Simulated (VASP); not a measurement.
Level of theory: PBEsol GGA, VASP's PBE PAW potentials (set 64) (plane waves; VASP).

VASP input:

### POSCAR
```
GaSe
1.0
  3.7494099240   0.0000000000   0.0000000000
 -1.8747049619   3.2470837943   0.0000000000
  0.0000000000   0.0000000000  16.1567486994
Ga Se
4 4
Cart
 -0.0000018746   2.1647236119   2.8237129344
  1.8747068367   1.0823601824  13.3330357650
  1.8747068367   1.0823601824  10.9020872841
 -0.0000018746   2.1647236119   5.2546614153
 -0.0000018746   2.1647236119   9.7316757508
  1.8747068367   1.0823601824   6.4250729486
  1.8747068367   1.0823601824   1.6533014011
 -0.0000018746   2.1647236119  14.5034472983
```

KPOINTS:
```
Automatic mesh
0
Gamma
6 6 2
0 0 0
```

INCAR:
```
GGA = PS   ! PBEsol
LWAVE = .FALSE.
LREAL = .FALSE.   ! projection in real space or not
PREC = Accurate
NELM = 100
LASPH = .TRUE.
LCHARG = .FALSE.
ISIF = 3
IBRION = 2
SYSTEM = GaSe
ALGO = Normal   ! blocked Davidson
EDIFF = 1E-6   ! SCF stop (eV)
LMAXMIX = 4   ! l cut-off of mixed one-centre charges
SIGMA = 0.05   ! width (eV)
NSW = 60
ISMEAR = 0   ! Gaussian
EDIFFG = -0.02
ENCUT = 400   ! plane-wave cut-off (eV)
```

POTCAR, in this order: Ga_d Se (PBE.64 set). Program: vasp_std.

Problem. What will the output report for the number of irreducible k-points (NKPTS), number of bands (NBANDS), largest plane-wave count, number of space-group operations, FFT grid (NGX, NGY, NGZ)?

Solution. 
* **number of irreducible k-points (NKPTS)**: 14
* **number of bands (NBANDS)**: 45
* **largest plane-wave count**: 3612
* **number of space-group operations**: 24
* **FFT grid (NGX, NGY, NGZ)**: 24 × 24 × 108

The structure comes from a computed database's GaSe entry (P6_3/mmc). It was relaxed first. The start is the result of an earlier pass.
